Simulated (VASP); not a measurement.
Level of theory: LDA (Ceperley-Alder, Perdew-Zunger), VASP's LDA PAW potentials (set 64) (plane waves; VASP).

Input for VASP

### INCAR
```
! general
SYSTEM   = PbI2
PREC     = Accurate
ENCUT    = 400
LREAL    = .FALSE.
LASPH    = .TRUE.

! electronic loop
EDIFF    = 1E-8
NELM     = 100
ALGO     = Normal
LMAXMIX  = 4

! smearing
ISMEAR   = 0
SIGMA    = 0.01

! output
LWAVE    = .FALSE.
LCHARG   = .FALSE.

! other
LEPSILON = .TRUE.
```

File POSCAR:
```
PbI2
1
    2.2308741204    -3.8639874704     0.0000000000
    2.2308741204     3.8639874704     0.0000000000
    0.0000000000     0.0000000000     6.8161075240
Pb I
1 2
Direct
 -0.0000000000   0.0000000000   0.0000000000
  0.3333330000   0.6666670000   0.2747872238
  0.6666670000   0.3333330000   0.7252127762
```

### KPOINTS
```
K-points
0
gamma
 6 6 4
0 0 0
```

POTCAR, in this order: Pb_d I (LDA.64 set). Program: vasp_std.

What VASP printed:

File OUTCAR:
```


 HEAD OF MICROSCOPIC STATIC DIELECTRIC TENSOR (INDEPENDENT PARTICLE, excluding Hartree and local field effects)
 ------------------------------------------------------
           8.284036    -0.000000     0.000000
          -0.000000     8.284036     0.000000
           0.000000     0.000000     8.204967
 ------------------------------------------------------

 MACROSCOPIC STATIC DIELECTRIC TENSOR (including local field effects in DFT)
 ------------------------------------------------------
           7.563402    -0.000000    -0.000000
           0.000000     7.563402     0.000000
          -0.000000     0.000000     6.088225
 ------------------------------------------------------

 PIEZOELECTRIC TENSOR (including local field effects)  for field in x, y, z        (e  Angst)
          XX          YY          ZZ          XY          YZ          ZX
  --------------------------------------------------------------------------------
  x     0.00000     0.00000     0.00000     0.00000     0.00000     0.00000
  y     0.00000     0.00000     0.00000     0.00000     0.00000     0.00000
  z     0.00000     0.00000     0.00000     0.00000     0.00000     0.00000

 PIEZOELECTRIC TENSOR (including local field effects)  for field in x, y, z        (C/m^2)
          XX          YY          ZZ          XY          YZ          ZX
  --------------------------------------------------------------------------------
  x     0.00000     0.00000     0.00000     0.00000     0.00000     0.00000
  y     0.00000     0.00000     0.00000     0.00000     0.00000     0.00000
  z     0.00000     0.00000     0.00000     0.00000     0.00000     0.00000

 BORN EFFECTIVE CHARGES (including local field effects) (in |e|, cummulative output)
 ---------------------------------------------------------------------------------
 ion    1
    1     4.11549     0.00000     0.00000
    2     0.00000     4.11549     0.00000
    3     0.00000     0.00000     2.01783
 ion    2
    1    -2.05775     0.00000     0.00000
    2     0.00000    -2.05775     0.00000
    3     0.00000     0.00000    -1.00892
 ion    3
    1    -2.05775     0.00000     0.00000
    2     0.00000    -2.05775     0.00000
    3    -0.00000     0.00000    -1.00892
```
(Selected blocks of OUTCAR.)

OUTCAR:
```
 val. band max:        3.3185443555   @ k =   0.0000   0.0000   0.5000

 cond. band min:       5.2220713011   @ k =   0.0000   0.0000   0.5000


 Fermi energy:         3.3848616110

 k-point     1 :       0.0000    0.0000    0.0000
  band No.  band energies     occupation
      1     -12.9555      2.00000
      2     -12.9555      2.00000
      3     -12.9289      2.00000
      4     -12.9221      2.00000
      5     -12.9221      2.00000
      6      -9.3816      2.00000
      7      -8.4992      2.00000
      8      -3.9944      2.00000
      9       1.8487      2.00000
     10       2.1152      2.00000
     11       2.1152      2.00000
     12       2.1511      2.00000
     13       2.1511      2.00000
     14       2.3619      2.00000
     15       5.5540      0.00000
     16       6.4715      0.00000
     17       6.4715      0.00000
     18       9.5675      0.00000

 k-point     2 :       0.1667   -0.0000    0.0000
  band No.  band energies     occupation
      1     -12.9680      2.00000
      2     -12.9513      2.00000
      3     -12.9267      2.00000
      4     -12.9231      2.00000
      5     -12.9202      2.00000
      6      -9.2411      2.00000
      7      -8.4345      2.00000
      8      -4.0419      2.00000
      9       0.6881      2.00000
     10       1.3537      2.00000
     11       1.5883      2.00000
     12       2.4036      2.00000
     13       2.5112      2.00000
     14       2.9538      2.00000
     15       5.8664      0.00000
     16       6.2977      0.00000
     17       6.6012      0.00000
     18       9.2541      0.00000

 k-point     3 :       0.3333   -0.0000    0.0000
  band No.  band energies     occupation
      1     -12.9947      2.00000
      2     -12.9464      2.00000
      3     -12.9314      2.00000
      4     -12.9141      2.00000
      5     -12.9130      2.00000
      6      -8.8909      2.00000
      7      -8.3375      2.00000
      8      -4.2514      2.00000
      9       0.0428      2.00000
...
```

The dielectric response may not be converged in the k-mesh; for small gaps it tends to come out too large. Tensors are in the Cartesian frame of the cell as typed. Unless said otherwise, spin-orbit coupling is left out, though it shifts the bands of the heavy elements here.

The compound is PbI2 in the 1T layered structure. It was relaxed first, which changed the volume by -7 %.
